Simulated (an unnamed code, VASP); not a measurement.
**CuW3 in VASP and in the unnamed code**

Contents of INCAR:

```
PREC = Accurate
ENCUT = 520
EDIFF = 1E-6
ISMEAR = 0
SIGMA = 0.1
LREAL = F
LASPH = T
NELM = 100
ALGO = Normal
ISIF = 2
LWAVE = F
LCHARG = F
GGA = PE
NBANDS = 34
```

KPOINTS

```
regular mesh
0
Gamma
  6 6 6
```

POSCAR

```
CuW3
1.0
    0.0000000000      3.2630038238      3.2630038238
    3.2630038238      0.0000000000      3.2630038238
    3.2630038238      3.2630038238      0.0000000000
Cu W
1 3
Direct
    0.0000000000      0.0000000000      0.0000000000
    0.5000000000      0.5000000000      0.5000000000
    0.2500000000      0.2500000000      0.2500000000
    0.7500000000      0.7500000000      0.7500000000
```

Input for the unnamed code:

```yaml
crystal:
  lattice:
    - [0.0, 3.2630038238, 3.2630038238]
    - [3.2630038238, 0.0, 3.2630038238]
    - [3.2630038238, 3.2630038238, 0.0]
  atoms:
    - { symbol: Cu, position: [0.0, 0.0, 0.0] }
    - { symbol: W, position: [0.5, 0.5, 0.5] }
    - { symbol: W, position: [0.25, 0.25, 0.25] }
    - { symbol: W, position: [0.75, 0.75, 0.75] }
basis:
  ecutwfc: 420
kpoints:
  mp_grid: { grid: [6, 6, 6] }
hamiltonian:
  xc: pbe
scf:
  occupations: { method: gaussian, width: 0.1 }
  lower_state_search: "off"
output:
  forces: true
  stress: true
  eigenvalues: true
```

Alike in both runs: task single point; functional PBE; k mesh 6 × 6 × 6; occupations gaussian, width 0.1 eV; no spin polarisation.

|  | VASP | unnamed code |
| --- | --- | --- |
| version | VASP 6.6.1 | unnamed code |
| potentials or method | VASP PAW PBE potentials, release 64 (Cu, W_sv) | scalar-relativistic, plane waves, PAW |
| plane-wave cutoff (eV) | 520 | 420 |
| valence electrons in the cell | 53 | 61 |

|  | VASP | unnamed code | unnamed code less VASP |
| --- | --- | --- | --- |
| gap on the k mesh at the Fermi level (eV) | none | none | - |
| pressure (GPa) | -24.1 | -24.4 | -0.32 |

A gap of «none» marks a metal or a gap that the smearing closes. The two sets of potentials don't hold the same shells in valence.

Caveats: so large a pressure means that the cell lies far from this level's equilibrium, or that cutoff or potentials fall short (VASP). The runs have no spin-orbit coupling, so splittings on W are missing.

Run times:

|  | VASP | unnamed code |
| --- | --- | --- |
| wall time | not given | 6 s |
| run on | 1 core | 1 thread |
| processor | Intel Xeon Platinum 8488C (Sapphire Rapids) | not recorded |
| launch command | `mpirun -np 1 vasp_std > vasp.out` | `dft run input.yaml --threads 1 --pin off --max-ram 2560MiB --backend cpu --events-out ev --progress --plain --runs-dir out` |

Each time is that of a single run on a host shared with other jobs, which can slow it. A time includes anything else that the run computed. The unnamed code was a development build. These times show the scale of the cost.
